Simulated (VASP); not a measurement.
A run of VASP 6.6.1:

Contents of INCAR:

```
ALGO = Fast
EDIFF = 1E-7
ENCUT = 520
GGA = PS
ISIF = 2
ISMEAR = -1
LASPH = T
LCHARG = F
LREAL = F
LWAVE = F
NBANDS = 50
NELM = 100
PREC = Accurate
SIGMA = 0.1
```

The input KPOINTS:

```
Automatic mesh
0
Gamma
  4 4 5
  0.5 0.5 0
```

POSCAR

```
CoTePb2O6
1.0
   -2.7958770000      2.7973280000      3.9934010000
    2.8118570000     -2.8341620000      4.0307570000
    2.8070280000      2.8453130000     -4.0194550000
Pb Co Te O
2 1 1 6
Direct
    0.2282820000      0.7606420000      0.4900240000
    0.7289280000      0.2359030000      0.4837070000
    0.0195540000      0.9997920000      0.9929110000
    0.4829780000      0.5114980000      0.9904470000
    0.2573210000      0.2708970000      0.5531230000
    0.2357160000      0.7298310000      0.9798840000
    0.7353920000      0.7423640000      0.4765840000
    0.7362480000      0.2881080000      0.0219190000
    0.2524830000      0.2223960000      0.9688840000
    0.7699170000      0.7207160000      0.0290520000
```

Potentials or basis: VASP PAW PBE potentials, release 64 (Pb_d, Co, Te, O).

Run with:

```console
$ cat potpaw_PBE.64/Pb_d/POTCAR potpaw_PBE.64/Co/POTCAR potpaw_PBE.64/Te/POTCAR potpaw_PBE.64/O/POTCAR > POTCAR
$ mpirun -np 1 vasp_std > vasp.out
```

Hardware: 1 thread of AMD EPYC 7R13 Processor (Zen 3), on a shared host.

Q: Estimate the wall time of this run.

A: Run time: 7.5 min on 1 thread of AMD EPYC 7R13 Processor (Zen 3), on a shared host, peak memory 0.38 GiB. Counts: scf iterations 19, k points 40.
